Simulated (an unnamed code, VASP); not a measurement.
# Cross-check of Zn4HNO4 between VASP and the unnamed code, part 2 of 2

Wanted: the spread between two codes on one cell, functional and k mesh. The cell is taken from a series of runs on this material, whose earlier steps may have relaxed, scaled, displaced or heated it; both programs get it as it stands.

VASP 6.6.1 and the unnamed code.

So far: The structure; the unnamed code: single point, LDA.

### Step 3. VASP: single point, LDA

Level of this step: LDA, zero-moment start; plane waves and PAW (H, N, O, Zn) (VASP).

The same cell, functional (in two slightly different forms), mesh and smearing now go to VASP, with its own data sets.

Lines of VASP's logs that name or quote its potential files are left out.

INCAR

```
SYSTEM = Zn4HNO4
PREC = Accurate
ENCUT = 520
EDIFF = 1E-06
NELM = 200
ISMEAR = -1
SIGMA = 0.03
LREAL = .FALSE.
ALGO = Normal
GGA = CA
NBANDS = 54
ISPIN = 2
MAGMOM = 0 -0 0 -0 0 0 -0 -0 -0 -0
LORBIT = 11
LWAVE = .FALSE.
LCHARG = .FALSE.
ISIF = 2
LDIPOL = .TRUE.
IDIPOL = 3
DIPOL = 0.5 0.5 0.451
LVHAR = .TRUE.
LASPH = .TRUE.
GGA_COMPAT = .FALSE.
NELMDL = -8
```

POSCAR

```
Zn4HNO4
1.0
    6.5800000000      0.0000000000      0.0000000000
   -3.2900000000      5.6984471569      0.0000000000
    0.0000000000      0.0000000000     16.3404916187
H N O Zn
1 1 4 4
Direct
    0.3902108757      0.1735869848      0.5326643331
    0.2508467971      0.1004973297      0.4925459785
    0.8085832096      0.6334913975      0.4340646051
    0.8063543074      0.1224358935      0.4314562360
    0.3060444264      0.6280973261      0.4492293091
    0.3484504337      0.1589840101      0.4068637687
    0.6354699642      0.7912678152      0.4370336231
    0.1321943595      0.7812501089      0.4574231297
    0.6802902731      0.3149052974      0.4177073494
    0.1310242624      0.2996292507      0.4532309862
```

KPOINTS

```
Automatic mesh
0
Gamma
12 12 1
0 0 0
```

The projector-augmented-wave data sets are H, N, O and Zn (LDA family, release 64).

On the command line:

```sh
$ export OMP_NUM_THREADS=3
$ mpirun -np 1 vasp_std
```

Numbers of over 12 decimals in the logs are rounded to 6 here.

Output:

```text
[banner, memory and clock lines left out]
running    1 mpi-ranks, on    1 nodes
 distrk:  each k-point on    1 cores,    1 groups
 distr:  one band on    1 cores,    1 groups
 Offloading initialized ...    1 GPUs detected
 POSCAR found type information on POSCAR H N O Zn
 POSCAR found :  4 types and      10 ions
 LDA part: xc-table for (Slater(with rela. corr.)+CA(PZ))
 , standard interpolation
 POSCAR, INCAR and KPOINTS ok, starting setup
 FFT: planning ... GRIDC
 FFT: planning ... GRID_SOFT
 FFT: planning ... GRID
 WAVECAR not read
 entering main loop
       N       E                     dE             d eps       ncg     rms          rms(c)
DAV:   1     0.613724400474E+03    0.61372E+03   -0.31778E+04 16152   0.121E+03
DAV:   2     0.649309688092E+02   -0.54879E+03   -0.51976E+03 19530   0.296E+02
DAV:   3    -0.538974785866E+02   -0.11883E+03   -0.11733E+03 20794   0.137E+02
DAV:   4    -0.583828610667E+02   -0.44854E+01   -0.44578E+01 19934   0.304E+01
DAV:   5    -0.584468871956E+02   -0.64026E-01   -0.63989E-01 18166   0.358E+00
DAV:   6    -0.584479539092E+02   -0.10667E-02   -0.10666E-02 18830   0.455E-01
DAV:   7    -0.584479782264E+02   -0.24317E-04   -0.24317E-04 18810   0.644E-02
DAV:   8    -0.584479788702E+02   -0.64382E-06   -0.64382E-06 18856   0.101E-02    0.240E+01
DAV:   9    -0.495405096450E+02    0.89075E+01   -0.25261E+01 29376   0.729E+01    0.140E+01
DAV:  10    -0.499252370845E+02   -0.38473E+00   -0.91460E+00 18304   0.166E+01    0.808E+00
DAV:  11    -0.499205598552E+02    0.46772E-02   -0.33650E+00 24552   0.142E+01    0.351E+00
DAV:  12    -0.496532530597E+02    0.26731E+00   -0.10290E+00 27264   0.129E+01    0.445E-01
DAV:  13    -0.496714061938E+02   -0.18153E-01   -0.19765E-01 18074   0.242E+00    0.357E-01
DAV:  14    -0.496705021882E+02    0.90401E-03   -0.85357E-03 19102   0.572E-01    0.160E-01
[...]
DAV:  23    -0.496747292512E+02   -0.29439E-03   -0.26290E-05 17598   0.243E-02    0.492E-03
DAV:  24    -0.496748026535E+02   -0.73402E-04   -0.34280E-06 15092   0.181E-02    0.211E-03
DAV:  25    -0.496748848361E+02   -0.82183E-04   -0.46290E-06 13720   0.156E-02    0.216E-03
DAV:  26    -0.496749080643E+02   -0.23228E-04   -0.10147E-06 14052   0.942E-03    0.135E-03
DAV:  27    -0.496749192909E+02   -0.11227E-04   -0.55646E-07 12416   0.879E-03    0.105E-03
DAV:  28    -0.496749234138E+02   -0.41229E-05   -0.25845E-07 13780   0.500E-03    0.509E-04
DAV:  29    -0.496749244402E+02   -0.10263E-05   -0.74022E-08 13536   0.194E-03    0.344E-04
DAV:  30    -0.496749253795E+02   -0.93932E-06   -0.35859E-08 13104   0.249E-03
   1 F= -.49674925E+02 E0= -.49674925E+02  d E =-.204474E-10  mag=     0.0000
```

OUTCAR, selected parts (step 3):

```text
ion  position               nearest neighbor table
   1  0.390  0.174  0.533-   2 1.03
   2  0.251  0.100  0.493-   1 1.03   6 1.51   8 1.93  10 1.95
   3  0.809  0.633  0.434-   9 1.85   8 1.89   7 1.89
   4  0.806  0.122  0.431-   9 1.84  10 1.89   7 1.89
   5  0.306  0.628  0.449-   8 1.87  10 1.87   7 1.89
   6  0.348  0.159  0.407-   2 1.51   9 1.90  10 2.19   8 2.31
   7  0.635  0.791  0.437-   3 1.89   5 1.89   4 1.89
   8  0.132  0.781  0.457-   5 1.87   3 1.89   2 1.93   6 2.31
   9  0.680  0.315  0.418-   4 1.84   3 1.85   6 1.90
  10  0.131  0.300  0.453-   5 1.87   4 1.89   2 1.95   6 2.19

  LATTYP: Found a hexagonal cell.
 ALAT       =     6.5800000000
 C/A-ratio  =     2.4833573889

 Subroutine GETGRP returns: Found  1 space group operations
 (whereof  1 operations were pure point group operations)

The static configuration has the point symmetry C_1 .

 Found     74 irreducible k-points:

   k-points           NKPTS =     74   k-points in BZ     NKDIM =     74   number of bands    NBANDS=     54

   dimension x,y,z NGX =    50 NGY =   50 NGZ =  126
   dimension x,y,z NGXF=   100 NGYF=  100 NGZF=  252

   ENCUT  =  520.0 eV  38.22 Ry    6.18 a.u.  12.23 12.23 30.38*2*pi/ulx,y,z

   NELECT =      78.0000    total number of electrons

 k-points in reciprocal lattice and weights: Automatic mesh
   0.00000000  0.00000000  0.00000000       0.007
   0.08333333  0.00000000  0.00000000       0.014
   0.00000000  0.08333333  0.00000000       0.014
  -0.08333333  0.08333333  0.00000000       0.014
   0.16666667  0.00000000  0.00000000       0.014
   0.00000000  0.16666667  0.00000000       0.014
  -0.16666667  0.16666667  0.00000000       0.014
   0.25000000  0.00000000  0.00000000       0.014
   0.00000000  0.25000000  0.00000000       0.014
[...]
-0.41666667 -0.25000000  0.00000000       0.014
   0.33333333  0.33333333  0.00000000       0.014

 dipolmoment           0.000000      0.000000     -0.134514 electrons x Angstroem

 average (electrostatic) potential at core
       1 -42.2097       2 -72.6725       3 -79.5145       4 -79.5262       5 -79.5294
       6 -80.0327       7 -42.7959       8 -42.7365       9 -42.8999      10 -42.6729

 E-fermi :  -3.1955

 spin component 1
 k-point     1 :       0.0000    0.0000    0.0000
  band No.  band energies     occupation
    ...
     35      -5.4281      1.00000
     36      -5.2570      1.00000
     37      -4.8405      1.00000
     38      -4.7721      1.00000
     39      -4.1416      1.00000
     40      -2.4849      0.00000
     41      -0.3540      0.00000
     42       0.8910      0.00000
     43       0.9147      0.00000
     44       1.2097      0.00000
    ...

 k-point     2 :       0.0833    0.0000    0.0000
  band No.  band energies     occupation
    ...
     35      -5.4302      1.00000
     36      -5.2766      1.00000
     37      -4.8739      1.00000
     38      -4.7930      1.00000
     39      -4.1264      1.00000
     40      -2.4060      0.00000
     41      -0.3377      0.00000
     42       0.8491      0.00000
     43       0.9544      0.00000
     44       1.1784      0.00000
    ...

 k-point     3 :       0.0000    0.0833    0.0000
  band No.  band energies     occupation
    ...
     35      -5.4456      1.00000
     36      -5.2685      1.00000
     37      -4.9092      1.00000
     38      -4.7995      1.00000
     39      -4.1252      1.00000
     40      -2.3961      0.00000
     41      -0.3389      0.00000
     42       0.8797      0.00000
     43       0.9343      0.00000
     44       1.2332      0.00000
    ...

 k-point     4 :      -0.0833    0.0833    0.0000
  band No.  band energies     occupation
    ...
     35      -5.4441      1.00000
     36      -5.2691      1.00000
     37      -4.9206      1.00000
     38      -4.7944      1.00000
     39      -4.1249      1.00000
     40      -2.3942      0.00000
     41      -0.3390      0.00000
     42       0.8884      0.00000
     43       0.9346      0.00000
     44       1.2352      0.00000
    ...

 k-point     5 :       0.1667    0.0000    0.0000
  band No.  band energies     occupation
    ...
     35      -5.4383      1.00000
     36      -5.3575      1.00000
     37      -4.9635      1.00000
     38      -4.8161      1.00000
     39      -4.0876      1.00000
     40      -2.1936      0.00000
     41      -0.2910      0.00000
     42       0.7334      0.00000
     43       0.9974      0.00000
     44       1.1533      0.00000
    ...

 k-point     6 :       0.0000    0.1667    0.0000
  band No.  band energies     occupation
    ...
     35      -5.5050      1.00000
     36      -5.3166      1.00000
     37      -5.0706      1.00000
     38      -4.8548      1.00000
     39      -4.0844      1.00000
     40      -2.1613      0.00000
     41      -0.2953      0.00000
     42       0.7968      0.00000
     43       0.9998      0.00000
     44       1.2655      0.00000
    ...

  Total       -3.1303942     -3.5938781      0.2824594      0.5457166     -0.0088375      0.0116316
  in kB       -8.1858178     -9.3978040      0.7386167      1.4270205     -0.0231095      0.0304160
  external PRESSURE =      -5.6150017 kB  Pullay stress =       0.0000000 kB

  energy-cutoff  :      520.00
  volume of cell :      612.70
      direct lattice vectors                 reciprocal lattice vectors
     6.580000000  0.000000000  0.000000000     0.151975684  0.087743202 -0.000000000
    -3.290000000  5.698447157  0.000000000     0.000000000  0.175486404  0.000000000
     0.000000000  0.000000000 16.340491619     0.000000000 -0.000000000  0.061197669

 POSITION                                       TOTAL-FORCE (eV/Angst)
 -----------------------------------------------------------------------------------
      1.99649      0.98918      8.70400         0.026965      0.012465      0.058722
      1.31994      0.57268      8.04844        -0.025990     -0.040252      0.201247
      3.23629      3.60992      7.09283        -0.011635      0.026913     -0.007365
      4.90300      0.69769      7.05021         0.013813     -0.029241     -0.004347
     -0.05267      3.57918      7.34063         0.008621      0.007078     -0.000989
      1.76975      0.90596      6.64835         0.002208      0.004548     -0.214028
      1.57812      4.50900      7.14134         0.002968      0.009432     -0.006932
     -1.70047      4.45191      7.47452        -0.021031      0.030899      0.011804
      3.44027      1.79447      6.82554         0.006724     -0.001452     -0.042945
     -0.12364      1.70742      7.40602        -0.002644     -0.020390      0.004833
 -----------------------------------------------------------------------------------
    total drift:                                0.002157      0.001077      0.004819

  FREE ENERGIE OF THE ION-ELECTRON SYSTEM (eV)
  ---------------------------------------------------
  free  energy   TOTEN  =       -49.6749253795 eV

  energy  without entropy=      -49.6749253795  energy(sigma->0) =      -49.67492538

 vacuum level on the upper side and lower side of the slab         0.826         1.475

 total charge
# of ion       s       p       d       tot
------------------------------------------
    1        0.630   0.081   0.000   0.711
    2        1.226   2.484   0.000   3.709
    3        1.530   3.451   0.000   4.981
    4        1.530   3.450   0.000   4.980
    5        1.527   3.448   0.000   4.975
    6        1.563   3.379   0.000   4.942
    7        0.500   0.487   9.880  10.866
    8        0.518   0.531   9.883  10.932
    9        0.540   0.540   9.889  10.969
   10        0.504   0.530   9.890  10.924
--------------------------------------------------
tot         10.067  18.381  39.542  67.989

 magnetization (x)
# of ion       s       p       d       tot
------------------------------------------
    1       -0.000   0.000   0.000   0.000
    2       -0.000   0.000   0.000  -0.000
    3       -0.000  -0.000   0.000  -0.000
    4        0.000  -0.000   0.000   0.000
    5        0.000   0.000   0.000   0.000
    6       -0.000  -0.000   0.000  -0.000
    7       -0.000  -0.000   0.000  -0.000
    8        0.000   0.000   0.000   0.000
    9       -0.000  -0.000   0.000  -0.000
   10       -0.000   0.000   0.000   0.000
--------------------------------------------------
tot         -0.000  -0.000   0.000  -0.000

[... 2 further parts left out ...]
```

### Step 4. Comparison

Known differences besides the potentials themselves: the two LDA forms differ slightly; the cutoff is 420 eV in the unnamed code and 520 eV in VASP; VASP's log shows a relativistic correction to its local exchange, the unnamed code's none. Total energies have different zeros and are not compared.

Compared:

```csv
quantity,unnamed code,VASP,difference
gap on the k mesh (eV),1.413,1.423,-0.010
```

Forces (eV/Å; atoms numbered as in POSCAR):

```csv
atom,"unnamed code x, y, z","VASP x, y, z"
H1,"-0.006, -0.009, 0.012","0.027, 0.012, 0.059"
N2,"0.019, -0.007, 0.024","-0.026, -0.040, 0.201"
O3,"0.001, 0.001, -0.002","-0.012, 0.027, -0.007"
O4,"-0.002, -0.001, 0.002","0.014, -0.029, -0.004"
O5,"-0.007, -0.001, 0.000","0.009, 0.007, -0.001"
O6,"0.002, 0.000, -0.019","0.002, 0.005, -0.214"
Zn7,"0.003, 0.008, -0.003","0.003, 0.009, -0.007"
Zn8,"-0.014, 0.015, -0.001","-0.021, 0.031, 0.012"
Zn9,"0.012, 0.001, -0.009","0.007, -0.001, -0.043"
Zn10,"-0.008, -0.008, -0.003","-0.003, -0.020, 0.005"
```

The forces differ by 52 meV/Å r.m.s., where the r.m.s. force is 0.009 eV/Å in the unnamed code and 0.057 eV/Å in VASP: the atoms lie near their places of rest in the unnamed code, so a percentage would say little (all taken over all components). A gap on the mesh is an upper bound, since the band edges may lie between its points. Where the cell holds vacuum, a pressure given here is an average over it and none of the material.

### Step 5. Outcome

```
r.m.s. force difference (single point, LDA) : 52 meV/Å
```

The r.m.s. force difference is 52 meV/Å (single point, LDA), beyond the 12 meV/Å picked in this series as the mark of a large difference. What causes the difference of the single point, LDA pair stays open here. Such differences can come from data sets, numerical settings and the points named under the comparisons, not from the functional's error against experiment.

[Lines on the potential files, build, host, timing and source positions are cut from VASP's logs without a mark.]

[Logs are printed without paths, hosts, clocks, repeated set-up lines and the standing remarks that a program may print on its own settings, such as how far it seeks lower states.]

[Hosts, paths, dates, database ids (printed as entryN), source tags and the programs' standing remarks are cut or masked in the printed files.]

[VASP runs that did not converge can be left out without a line of their own.]
